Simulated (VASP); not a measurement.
Computed with PBE GGA, VASP's PBE PAW potentials (set 64) (plane waves; VASP).

Input for VASP

**INCAR**
```
# general
SYSTEM  = Cu, (111) planes slid
PREC    = Normal
ENCUT   = 400
LREAL   = Auto
LASPH   = .TRUE.
SYMPREC = 1E-4

# electronic loop
EDIFF   = 1E-5
NELM    = 100
NELMIN  = 4
ALGO    = Normal
LMAXMIX = 4

# smearing
ISMEAR  = 1
SIGMA   = 0.1

# functional
GGA     = PE

# ions
IBRION  = 2
NSW     = 40
ISIF    = 2
EDIFFG  = -0.03

# output
LWAVE   = .TRUE.
LCHARG  = .FALSE.
```

POSCAR:
```
Cu, (111) planes slid
1
    2.5526550000     0.0000000000     0.0000000000
   -1.2763280000     2.2106640000     0.0000000000
    1.2763280000     0.7368880000    18.7581100000
Cu
9
Direct
 -0.0000670000  -0.0000330000   0.0001000000
  0.5925260000   0.2962630000   0.1112110000
  0.1851190000   0.5925590000   0.2223220000
 -0.2222890000  -0.1111440000   0.3334330000
  0.3703040000   0.1851520000   0.4445440000
 -0.0371040000   0.4814480000   0.5556560000
 -0.4445110000  -0.2222560000   0.6667670000
  0.1480810000   0.0740410000   0.7778780000
 -0.2593260000   0.3703370000   0.8889890000
```

File KPOINTS:
```
Automatic
0
gamma
  14 14 2
0 0 0
```

POTCAR, in this order: Cu (PBE.64 set). Program: vasp_std.

The resulting files:

OUTCAR:
```
 ion  position               nearest neighbor table
   1  1.000  1.000  0.000-   2 2.55   9 2.55   9 2.55   2 2.55   2 2.55   9 2.55
   2  0.593  0.296  0.111-   1 2.55   3 2.55   1 2.55   3 2.55   1 2.55   3 2.55
   3  0.185  0.593  0.222-   4 2.55   4 2.55   2 2.55   2 2.55   2 2.55   4 2.55
   4  0.778  0.889  0.333-   3 2.55   3 2.55   5 2.55   5 2.55   5 2.55   3 2.55
   5  0.370  0.185  0.445-   4 2.55   4 2.55   4 2.55   6 2.55   6 2.55   6 2.55
   6  0.963  0.481  0.556-   7 2.55   7 2.55   7 2.55   5 2.55   5 2.55   5 2.55
   7  0.555  0.778  0.667-   8 2.55   8 2.55   6 2.55   6 2.55   6 2.55   8 2.55
   8  0.148  0.074  0.778-   7 2.55   7 2.55   9 2.55   9 2.55   9 2.55   7 2.55
   9  0.741  0.370  0.889-   8 2.55   1 2.55   1 2.55   8 2.55   1 2.55   8 2.55
  LATTYP: Found a trigonal (rhomboedric) cell.
 ALAT       =    18.8159162761
 COS(alpha) =     0.9907975479
 Subroutine PRICEL returns:
 Original cell was already a primitive cell.
 Subroutine GETGRP returns: Found 12 space group operations
The static configuration has the point symmetry C_3v.
 The point group associated with its full space group is D_3d.
The dynamic configuration has the point symmetry C_3v.
 Subroutine INISYM returns: Found 12 space group operations
 Subroutine IBZKPT returns following result:
 Found    106 irreducible k-points:

 Following reciprocal coordinates:
            Coordinates               Weight
  0.000000  0.000000  0.000000      1.000000
  0.071429  0.000000  0.000000      2.000000
  0.142857  0.000000  0.000000      2.000000
  0.214286  0.000000  0.000000      2.000000
  0.285714  0.000000  0.000000      2.000000
  0.357143  0.000000  0.000000      2.000000
  0.428571  0.000000  0.000000      2.000000
  0.500000  0.000000  0.000000      3.000000
  0.000000  0.071429  0.000000      4.000000
  0.071429  0.071429  0.000000      4.000000
  0.142857  0.071429  0.000000      4.000000
  0.214286  0.071429  0.000000      4.000000
  0.285714  0.071429  0.000000      4.000000
  0.357143  0.071429  0.000000      4.000000
  0.428571  0.071429  0.000000      8.000000
...
```

**OSZICAR**
```
       N       E                     dE             d eps       ncg     rms          rms(c)
DAV:   1     0.861572695165E+03    0.86157E+03   -0.35215E+04 12708   0.249E+03
DAV:   2     0.771426699716E+02   -0.78443E+03   -0.76410E+03 12508   0.478E+02
DAV:   3    -0.371549842506E+02   -0.11430E+03   -0.10554E+03 12617   0.233E+02
DAV:   4    -0.415801522684E+02   -0.44252E+01   -0.43757E+01 13933   0.666E+01
DAV:   5    -0.416537572598E+02   -0.73605E-01   -0.73550E-01 14607   0.899E+00    0.230E+01
DAV:   6    -0.365064014457E+02    0.51474E+01   -0.87157E+01 13260   0.132E+02    0.113E+01
DAV:   7    -0.335584592653E+02    0.29479E+01   -0.15014E+01 14504   0.845E+01    0.387E+00
DAV:   8    -0.335571290672E+02    0.13302E-02   -0.51188E+00 15649   0.554E+01    0.133E+00
DAV:   9    -0.335604571264E+02   -0.33281E-02   -0.89320E-01 16376   0.193E+01    0.178E+00
DAV:  10    -0.335536486594E+02    0.68085E-02   -0.38133E-01 14262   0.150E+01    0.134E+00
DAV:  11    -0.335416921539E+02    0.11957E-01   -0.54312E-02 14886   0.305E+00    0.991E-01
DAV:  12    -0.335271130272E+02    0.14579E-01   -0.28599E-02 14466   0.261E+00    0.414E-01
DAV:  13    -0.335249476423E+02    0.21654E-02   -0.15318E-02 13973   0.202E+00    0.889E-02
DAV:  14    -0.335250468276E+02   -0.99185E-04   -0.23614E-03 13368   0.633E-01    0.541E-02
DAV:  15    -0.335250094336E+02    0.37394E-04   -0.21477E-04 14110   0.386E-01    0.358E-02
DAV:  16    -0.335250004715E+02    0.89622E-05   -0.10417E-04 13594   0.295E-01    0.256E-02
DAV:  17    -0.335249992228E+02    0.12486E-05   -0.39834E-05 10560   0.100E-01
   1 F= -.33524999E+02 E0= -.33525029E+02  d E =-.335250E+02
       N       E                     dE             d eps       ncg     rms          rms(c)
DAV:   1    -0.335250409575E+02   -0.40486E-04   -0.36783E-02 12943   0.847E-01    0.121E-02
DAV:   2    -0.335251066815E+02   -0.65724E-04   -0.69103E-04 19027   0.258E-01    0.162E-02
DAV:   3    -0.335251067682E+02   -0.86688E-07   -0.54114E-05 12213   0.205E-01    0.132E-02
DAV:   4    -0.335251058544E+02    0.91381E-06   -0.17279E-05  6674   0.133E-01
   2 F= -.33525106E+02 E0= -.33525136E+02  d E =-.106632E-03
```

**OUTCAR**
```
------------------------ aborting loop because EDIFF is reached ----------------------------------------
  FORCE on cell =-STRESS in cart. coord.  units (eV):
  Direction    XX          YY          ZZ          XY          YZ          ZX
  --------------------------------------------------------------------------------------
  Total        1.6141092      1.6141091      1.2024810     -0.0000004      0.0000000      0.0000000
  in kB       24.4309052     24.4309034     18.2005645     -0.0000055      0.0000000      0.0000006
  external PRESSURE =      22.3541244 kB  Pullay stress =       0.0000000 kB
  volume of cell :      105.85
      direct lattice vectors                 reciprocal lattice vectors
     2.552655000  0.000000000  0.000000000     0.391748983  0.226176477 -0.035540197
    -1.276328000  2.210664000  0.000000000     0.000000000  0.452352777 -0.017770092
     1.276328000  0.736888000 18.758110000     0.000000000  0.000000000  0.053310275
 POSITION                                       TOTAL-FORCE (eV/Angst)
 -----------------------------------------------------------------------------------
      1.27633      2.21066      0.00334         0.000000     -0.000000      0.014146
      1.27633      0.73689      2.08709         0.000000     -0.000000      0.015550
      0.00000      1.47378      4.17011         0.000000      0.000000      0.001122
      1.27633      2.21066      6.25428        -0.000000      0.000000     -0.003362
      1.27633      0.73689      8.33881        -0.000000      0.000000     -0.000000
      2.55266      1.47378     10.42335         0.000000     -0.000000      0.003362
      1.27633      2.21066     12.50752        -0.000000     -0.000000     -0.001122
      1.27633      0.73689     14.59054        -0.000000     -0.000000     -0.015550
      2.55266      1.47378     16.67429        -0.000000      0.000000     -0.014146
 -----------------------------------------------------------------------------------
    total drift:                                0.000232     -0.000149      0.000988
  FREE ENERGIE OF THE ION-ELECTRON SYSTEM (eV)
  ---------------------------------------------------
  free  energy   TOTEN  =       -33.5251058544 eV

  energy  without entropy=      -33.5251957661  energy(sigma->0) =      -33.52513582

 reached required accuracy - stopping structural energy minimisation
```
(Selected blocks of OUTCAR.)

File CONTCAR:
```
Cu, (111) planes slid
   1.00000000000000
     2.5526550000000001    0.0000000000000000    0.0000000000000000
    -1.2763279999999999    2.2106640000000000    0.0000000000000000
     1.2763279999999999    0.7368880000000000   18.7581099999999985
  Cu
     9
Direct
     0.9998810261476421    0.9999410130738198    0.0001779607785381
     0.5924910245355510    0.2962455122677791    0.1112634631966700
     0.1851273278375826    0.5925631639187926    0.2223095082436248
     0.7777214496296474    0.8888612248148224    0.3334173255555230
     0.3703039999999973    0.1851520000000022    0.4445440000000005
     0.9628855503703497    0.4814427751851749    0.5556716744444754
     0.5554806721624191    0.7777398360812072    0.6667794917563736
     0.1481159754644462    0.0740584877322254    0.7778255368033284
     0.7407259738523551    0.3703629869261775    0.8889110392214675
```

The cell is a supercell, built from Cu (fcc).
